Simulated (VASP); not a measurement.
OSZICAR of a VASP run on PtTe2 (1T layered):

File OSZICAR:
```
       N       E                     dE             d eps       ncg     rms          rms(c)
DAV:   1     0.106006446548E+03    0.10601E+03   -0.94409E+03  2440   0.125E+03
DAV:   2    -0.955109930013E+01   -0.11556E+03   -0.11313E+03  3030   0.217E+02
DAV:   3    -0.138132994447E+02   -0.42622E+01   -0.42303E+01  2968   0.441E+01
DAV:   4    -0.138687454486E+02   -0.55446E-01   -0.55193E-01  3040   0.543E+00
DAV:   5    -0.138696198645E+02   -0.87442E-03   -0.87510E-03  3018   0.595E-01    0.132E+01
DAV:   6    -0.136399643533E+02    0.22966E+00   -0.24253E+00  2484   0.141E+01    0.882E+00
DAV:   7    -0.135320039045E+02    0.10796E+00   -0.59814E-01  2456   0.783E+00    0.381E+00
DAV:   8    -0.135095609386E+02    0.22443E-01   -0.72771E-02  2519   0.241E+00    0.981E-01
DAV:   9    -0.135090342893E+02    0.52665E-03   -0.88183E-03  2799   0.843E-01    0.441E-01
DAV:  10    -0.135091835717E+02   -0.14928E-03   -0.12552E-03  2729   0.269E-01    0.834E-02
DAV:  11    -0.135092638462E+02   -0.80274E-04   -0.19948E-04  2827   0.128E-01    0.393E-02
DAV:  12    -0.135092534494E+02    0.10397E-04   -0.14568E-05  2673   0.280E-02    0.350E-02
DAV:  13    -0.135092418046E+02    0.11645E-04   -0.29248E-06  2695   0.118E-02    0.683E-03
DAV:  14    -0.135092292604E+02    0.12544E-04   -0.22718E-06  2778   0.137E-02    0.189E-03
DAV:  15    -0.135092291560E+02    0.10447E-06   -0.13878E-07  1879   0.274E-03    0.976E-04
DAV:  16    -0.135092288252E+02    0.33073E-06   -0.10858E-08  1263   0.857E-04    0.761E-04
DAV:  17    -0.135092288186E+02    0.66470E-08   -0.12356E-09  1249   0.281E-04
   1 F= -.14781593E+02 E0= -.14781593E+02  d E =0.000000E+00
```

Which electronic solver shows in the log?

It is blocked Davidson (ALGO = Normal, or the opening steps of other solvers). The INCAR had ALGO = Normal.

Can the final energy be trusted as converged?

The calculation finished and met its thresholds. It stopped with EDIFF = 1E-7, NELM = 100 (PBE GGA with D3 dispersion (zero damping), plane waves, VASP's PBE PAW potentials (set 64)).

The compound is PtTe2 in the 1T layered structure. It was relaxed first.
